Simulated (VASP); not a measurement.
**PbO2 (Plattnerite) with PBEsol: from relaxation to properties**

What structure does PbO2 (Plattnerite) take at this level, and what are its properties? The steps: relaxing cell and atoms (PBEsol), second relaxation, single point with fields (PBEsol), bands along the symmetry lines (PBEsol), density of states (PBEsol) and field gradients at the nuclei (PBEsol). Left out of this account: 1 further run (relaxation: it shows nothing beyond the runs told). The start is a cell from a database of measured crystal structures.

Program: VASP 6.6.1. Level of theory: PBEsol; plane waves and PAW (Pb_d, O). Results are calculated unless marked as measured.

## 1. Starting point

Before any relaxation, the start is as follows. The structure is tetragonal, space group P4_2/mnm (No. 136). Conventional cell: a = 4.958 Å, b = 4.958 Å, c = 3.388 Å, α = 90.00°, β = 90.00°, γ = 90.00°. Nearest to Pb lie 6 O at 2.15 to 2.17 Å. O has 3 Pb at 2.15 to 2.17 Å nearest. Farther neighbours and most contacts between anions are not listed.

## 2. Relaxing cell and atoms (PBEsol)

The start need not lie at this functional's minimum. ISIF = 3 frees volume, shape and positions, and EDIFFG sets the threshold on forces and stress at which the search stops. PBEsol restores the gradient expansion of exchange and is tuned for the cells of solids.

Input file INCAR:

```
SYSTEM = PbO2
PREC = Accurate
ENCUT = 520
EDIFF = 1E-06
NELM = 100
ISMEAR = 0
SIGMA = 0.05
LREAL = .FALSE.
ALGO = Normal
GGA = PS
NBANDS = 32
LORBIT = 11
LWAVE = .FALSE.
LCHARG = .FALSE.
KPAR = 4
IBRION = 2
NSW = 60
ISIF = 3
EDIFFG = -0.01
```

Input file POSCAR:

```
PbO2
1.0
    4.9577000000      0.0000000000      0.0000000000
    0.0000000000      4.9577000000      0.0000000000
    0.0000000000      0.0000000000      3.3879000000
Pb O
2 4
Direct
    0.0000000000      0.0000000000      0.0000000000
    0.5000000000      0.5000000000      0.5000000000
    0.3072000000      0.3072000000      0.0000000000
    0.1928000000      0.8072000000      0.5000000000
    0.6928000000      0.6928000000      0.0000000000
    0.8072000000      0.1928000000      0.5000000000
```

Input file KPOINTS:

```
Automatic mesh
0
Gamma
4 4 6
0 0 0
```

The projector-augmented-wave data sets are Pb_d and O (PBE family, release 64).

Started as:

```bash
mpirun -np 4 vasp_std
```

What it wrote:

```text
[banner, memory and clock lines left out]
running    4 mpi-ranks, on    1 nodes
 distrk:  each k-point on    1 cores,    4 groups
 distr:  one band on    1 cores,    1 groups

 POSCAR found type information on POSCAR PbO
 POSCAR found :  2 types and       6 ions
|                                                                             |
|               ----> ADVICE to this user running VASP <----                  |
|                                                                             |
|     You enforced a specific xc type in the INCAR file but a different       |
|     [... a line on the potential file left out ...]
|     I HOPE YOU KNOW WHAT YOU ARE DOING!                                     |
|                                                                             |

 LDA part: xc-table for (Slater+PW92), standard interpolation
 POSCAR, INCAR and KPOINTS ok, starting setup
 FFT: planning ... GRIDC
 FFT: planning ... GRID_SOFT
 FFT: planning ... GRID
 WAVECAR not read
 entering main loop
       N       E                     dE             d eps       ncg     rms          rms(c)
DAV:   1     0.687053040689E+03    0.68705E+03   -0.26229E+04  1536   0.200E+03
DAV:   2     0.518726949081E+02   -0.63518E+03   -0.60638E+03  1704   0.543E+02
DAV:   3    -0.353125024984E+02   -0.87185E+02   -0.85197E+02  1976   0.220E+02
DAV:   4    -0.389630372497E+02   -0.36505E+01   -0.36367E+01  1848   0.493E+01
DAV:   5    -0.391220606981E+02   -0.15902E+00   -0.15899E+00  2080   0.962E+00    0.130E+01
DAV:   6    -0.340964996599E+02    0.50256E+01   -0.19940E+01  2384   0.532E+01    0.433E+00
DAV:   7    -0.340967915592E+02   -0.29190E-03   -0.15463E+00  1688   0.923E+00    0.267E+00
DAV:   8    -0.340677801976E+02    0.29011E-01   -0.42917E-01  2440   0.632E+00    0.114E+00
DAV:   9    -0.340409614911E+02    0.26819E-01   -0.10225E-01  2480   0.410E+00    0.117E-01
DAV:  10    -0.340422044489E+02   -0.12430E-02   -0.93634E-03  1792   0.552E-01    0.948E-02
DAV:  11    -0.340421726668E+02    0.31782E-04   -0.23876E-04  2392   0.136E-01    0.388E-02
DAV:  12    -0.340421621393E+02    0.10527E-04   -0.26952E-05  2344   0.414E-02    0.178E-02
DAV:  13    -0.340421567261E+02    0.54133E-05   -0.22519E-05  2032   0.567E-02    0.344E-03
DAV:  14    -0.340421571954E+02   -0.46939E-06   -0.25195E-06  1488   0.146E-02
   1 F= -.34042157E+02 E0= -.34042144E+02  d E =-.340422E+02
 curvature:   0.00 expect dE= 0.000E+00 dE for cont linesearch  0.000E+00
 trial: gam= 0.00000 g(F)=  0.543E-04 g(S)=  0.843E-01 ort = 0.000E+00 (trialstep = 0.100E+01)
 search vector abs. value=  0.844E-01
 bond charge predicted
       N       E                     dE             d eps       ncg     rms          rms(c)
DAV:   1    -0.348354154668E+02   -0.79326E+00   -0.27312E+01  1952   0.828E+01    0.559E+00
DAV:   2    -0.341615720939E+02    0.67384E+00   -0.19766E+00  1952   0.178E+01    0.176E+00
DAV:   3    -0.340494961121E+02    0.11208E+00   -0.28431E-01  2032   0.125E+01    0.430E-01
DAV:   4    -0.340445093936E+02    0.49867E-02   -0.49268E-02  2424   0.343E+00    0.125E-01
DAV:   5    -0.340446865020E+02   -0.17711E-03   -0.58875E-03  1952   0.738E-01    0.573E-02
DAV:   6    -0.340445688756E+02    0.11763E-03   -0.48921E-04  2112   0.516E-01    0.171E-02
DAV:   7    -0.340445564057E+02    0.12470E-04   -0.11042E-04  1984   0.826E-02    0.368E-03
DAV:   8    -0.340445568877E+02   -0.48204E-06   -0.27116E-06  1696   0.124E-02
   2 F= -.34044557E+02 E0= -.34044534E+02  d E =-.239969E-02
[...]
3 F= -.34063163E+02 E0= -.34063146E+02  d E =-.210061E-01
[...]
4 F= -.34063495E+02 E0= -.34063478E+02  d E =-.332065E-03
 trial-energy change:   -0.000332  1 .order   -0.000335   -0.000484   -0.000185
 step:   1.4594(harm=  1.4594)  dis= 0.00242  next Energy=   -34.063555 (dE=-0.392E-03)
 bond charge predicted
       N       E                     dE             d eps       ncg     rms          rms(c)
DAV:   1    -0.340635297792E+02   -0.34236E-04   -0.44054E-02  1600   0.148E+00    0.635E-02
DAV:   2    -0.340635831203E+02   -0.53341E-04   -0.15951E-03  1912   0.311E-01    0.300E-02
DAV:   3    -0.340635533608E+02    0.29759E-04   -0.67904E-05  2288   0.114E-01    0.118E-02
DAV:   4    -0.340635488697E+02    0.44912E-05   -0.17393E-05  2440   0.516E-02    0.322E-03
DAV:   5    -0.340635487094E+02    0.16025E-06   -0.25811E-06  1408   0.148E-02
   5 F= -.34063549E+02 E0= -.34063531E+02  d E =-.385368E-03
 curvature:  -0.74 expect dE=-0.729E-05 dE for cont linesearch -0.649E-07
 trial: gam= 0.02985 g(F)=  0.202E-05 g(S)=  0.790E-05 ort =-0.691E-05 (trialstep = 0.101E+01)
 search vector abs. value=  0.998E-05
 reached required accuracy - stopping structural energy minimisation
```

Run time: 30 s. Hardware: 4 MPI ranks of Intel Xeon 6975P-C (Granite Rapids), shared host; peak memory 0.93 GiB.

The logs omit lines about the potential files and the build; timing stands in the text.

OUTCAR, selected parts (step 2):

```text
ion  position               nearest neighbor table
   1  0.000  0.000  0.000-   3 2.15   5 2.15   4 2.17   6 2.17   4 2.17   6 2.17   2 3.89   2 3.89
                             2 3.89   2 3.89   2 3.89   2 3.89   2 3.89   2 3.89
   2  0.500  0.500  0.500-   4 2.15   6 2.15   5 2.17   3 2.17   3 2.17   5 2.17   1 3.89   1 3.89
                             1 3.89   1 3.89   1 3.89   1 3.89   1 3.89   1 3.89
   3  0.307  0.307  0.000-   1 2.15   2 2.17   2 2.17
   4  0.193  0.807  0.500-   2 2.15   1 2.17   1 2.17
   5  0.693  0.693  0.000-   1 2.15   2 2.17   2 2.17
   6  0.807  0.193  0.500-   2 2.15   1 2.17   1 2.17

  LATTYP: Found a simple tetragonal cell.
 ALAT       =     4.9577000000
 C/A-ratio  =     0.6833612361

 Subroutine GETGRP returns: Found 16 space group operations
 (whereof  8 operations were pure point group operations)

The static configuration has the point symmetry D_2h.
 The point group associated with its full space group is D_4h.

 Found     24 irreducible k-points:

   k-points           NKPTS =     24   k-points in BZ     NKDIM =     24   number of bands    NBANDS=     32

   dimension x,y,z NGX =    40 NGY =   40 NGZ =   28
   dimension x,y,z NGXF=    80 NGYF=   80 NGZF=   56

   ENCUT  =  520.0 eV  38.22 Ry    6.18 a.u.   9.22  9.22  6.30*2*pi/ulx,y,z

   NELECT =      52.0000    total number of electrons

 k-points in reciprocal lattice and weights: Automatic mesh
   0.00000000  0.00000000  0.00000000       0.010
   0.25000000  0.00000000  0.00000000       0.042
   0.50000000  0.00000000  0.00000000       0.021
   0.25000000  0.25000000  0.00000000       0.042
   0.50000000  0.25000000  0.00000000       0.042
   0.50000000  0.50000000  0.00000000       0.010
   0.00000000  0.00000000  0.16666667       0.021
   0.25000000  0.00000000  0.16666667       0.083
   0.50000000  0.00000000  0.16666667       0.042
[...]
0.50000000  0.25000000  0.50000000       0.042
   0.50000000  0.50000000  0.50000000       0.010

 average (electrostatic) potential at core
       1 -91.2014       2 -91.2014       3 -69.6907       4 -69.6907       5 -69.6907
       6 -69.6907

 E-fermi :   4.0512

 k-point     1 :       0.0000    0.0000    0.0000
  band No.  band energies     occupation
    ...
     22       3.3393      2.00000
     23       3.4105      2.00000
     24       3.4105      2.00000
     25       3.4465      2.00000
     26       3.4465      2.00000
     27       4.1357      0.01687
     28       8.1658      0.00000
     29       9.7473      0.00000
     30       9.7473      0.00000
     31      13.5070      0.00000
    ...

 k-point     2 :       0.2500    0.0000    0.0000
  band No.  band energies     occupation
    ...
     22       3.1363      2.00000
     23       3.3814      2.00000
     24       3.3963      2.00000
     25       3.5125      2.00000
     26       3.9105      1.99993
     27       4.5851      0.00000
     28       7.6950      0.00000
     29       9.9857      0.00000
     30      10.0612      0.00000
     31      13.5277      0.00000
    ...

 k-point     3 :       0.5000    0.0000    0.0000
  band No.  band energies     occupation
    ...
     22       2.7022      2.00000
     23       3.3722      2.00000
     24       3.3722      2.00000
     25       3.6623      2.00000
     26       3.6623      2.00000
     27       6.3774      0.00000
     28       6.3774      0.00000
     29      10.3548      0.00000
     30      10.3548      0.00000
     31      13.6732      0.00000
    ...

  Total        0.0129072      0.0129072     -0.0254717     -0.0000000      0.0000000      0.0000000
  in kB        0.2425874      0.2425874     -0.4787359     -0.0000000      0.0000000      0.0000000
  external PRESSURE =       0.0021463 kB  Pullay stress =       0.0000000 kB

  energy-cutoff  :      520.00
  volume of cell :       85.25
      direct lattice vectors                 reciprocal lattice vectors
     4.994782544 -0.000000000  0.000000000     0.200208916  0.000000000  0.000000000
    -0.000000000  4.994782544  0.000000000     0.000000000  0.200208916  0.000000000
     0.000000000  0.000000000  3.416962031     0.000000000  0.000000000  0.292657627

 POSITION                                       TOTAL-FORCE (eV/Angst)
 -----------------------------------------------------------------------------------
      0.00000      0.00000      0.00000        -0.000000      0.000000      0.000000
      2.49739      2.49739      1.70848        -0.000000      0.000000      0.000000
      1.53653      1.53653      0.00000        -0.002286     -0.002286      0.000000
      0.96087      4.03392      1.70848         0.002286     -0.002286      0.000000
      3.45826      3.45826      0.00000         0.002286      0.002286      0.000000
      4.03392      0.96087      1.70848        -0.002286      0.002286      0.000000
 -----------------------------------------------------------------------------------
    total drift:                                0.000000      0.000000      0.000000

  FREE ENERGIE OF THE ION-ELECTRON SYSTEM (eV)
  ---------------------------------------------------
  free  energy   TOTEN  =       -34.0635487094 eV

  energy  without entropy=      -34.0635133375  energy(sigma->0) =      -34.06353102

 reached required accuracy - stopping structural energy minimisation

 total charge
# of ion       s       p       d       tot
------------------------------------------
    1        1.036   0.783  10.030  11.849
    2        1.036   0.783  10.030  11.849
    3        1.576   3.369   0.000   4.944
    4        1.576   3.369   0.000   4.944
    5        1.576   3.369   0.000   4.944
    6        1.576   3.369   0.000   4.944
--------------------------------------------------
tot          8.375  15.041  20.059  43.475

[... 3 further parts left out ...]
```

CONTCAR:

```
PbO2
   1.00000000000000
     4.9947825438537876   -0.0000000000000000    0.0000000000000000
    -0.0000000000000000    4.9947825438537876    0.0000000000000000
     0.0000000000000000    0.0000000000000000    3.4169620312329898
  Pb              O
     2     4
Direct
     0.0000000000000000    0.0000000000000000    0.0000000000000000
     0.5000000000000000    0.5000000000000000    0.5000000000000000
     0.3076262523593548    0.3076262523593548    0.0000000000000000
     0.1923737476406452    0.8076262523593547    0.5000000000000000
     0.6923737476406453    0.6923737476406453    0.0000000000000000
     0.8076262523593547    0.1923737476406452    0.5000000000000000
```

The gap is read on the k-mesh alone, so it is an upper bound where the band edges lie off the mesh. The PAW data sets were made with PBE, which is usual practice but a small mismatch for other functionals. The run keeps the 16 symmetry operations of its start, so it cannot find a distortion of lower symmetry.

Relaxation path:

| step | energy less that of the first step (eV) | largest force (eV/Å) | pressure (GPa) | volume (Å³) |
| --- | --- | --- | --- | --- |
| 1 | 0.0000 | 0.0168 | 3.56 | 83.27 |
| 2 | -0.0024 | 0.1030 | -3.02 | 87.04 |
| 3 | -0.0210 | 0.0488 | 0.02 | 85.17 |
| 4 | -0.0213 | 0.0169 | 0.00 | 85.22 |
| 5 | -0.0214 | 0.0032 | 0.00 | 85.25 |

| conventional cell, symmetrised | before | after | change |
| --- | --- | --- | --- |
| a (Å) | 4.958 | 4.995 | +0.7 % |
| b (Å) | 4.958 | 4.995 | +0.7 % |
| c (Å) | 3.388 | 3.417 | +0.9 % |
| volume (Å³/atom) | 13.88 | 14.21 | +2.4 % |

The relaxed structure:

```cif
data_structure
_symmetry_space_group_name_H-M 'P 1'
_symmetry_Int_Tables_number 1
_cell_length_a 4.9948
_cell_length_b 4.9948
_cell_length_c 3.4170
_cell_angle_alpha 90.000
_cell_angle_beta 90.000
_cell_angle_gamma 90.000
_cell_volume 85.25
loop_
_atom_site_label
_atom_site_type_symbol
_atom_site_fract_x
_atom_site_fract_y
_atom_site_fract_z
_atom_site_occupancy
Pb1 Pb 0.00000 0.00000 0.00000 1
Pb2 Pb 0.50000 0.50000 0.50000 1
O3 O 0.30763 0.30763 0.00000 1
O4 O 0.19237 0.80763 0.50000 1
O5 O 0.69237 0.69237 0.00000 1
O6 O 0.80763 0.19237 0.50000 1
```

A gap read on the k-mesh alone can miss the band edges.

Numbers from this step:

| Quantity | Value |
| --- | --- |
| electrons | 52 |
| bands | 32 |
| irreducible k-points | 24 |
| symmetry operations | 16 |
| free energy (TOTEN) | -34.06 eV |
| Fermi energy | 4.051 eV |
| pressure | 2.15e-4 GPa |
| metallic | no |
| valence top at k | 0, 0, 0.1667 |
| conduction bottom at k | 0, 0, 0 |
| least direct gap at k | 0.25, 0, 0 |
| SCF cycles over all ionic steps | 40 |
| gap on the k-mesh | 0.1778 eV |
| least direct gap on the k-mesh | 0.6746 eV |

It ends with a largest force of 0.003 eV/Å and a pressure of 0.00 GPa. The volume lies +2.4 % from that of the database's start.

[end of part 1 of 4]

[Lines on the potential files, build, host, timing and source positions are cut from VASP's logs without a mark.]

[Logs are printed without paths, hosts, clocks, repeated set-up lines and the standing remarks that a program may print on its own settings, such as how far it seeks lower states.]

[Hosts, paths, dates, database ids (printed as entryN), source tags and the programs' standing remarks are cut or masked in the printed files.]

[A measured line is paired with the nearest computed mode of its activity, which favours agreement.]

[In band tables of VASP the shares of atoms and orbitals are scaled to a sum of 1 inside the atoms' spheres.]
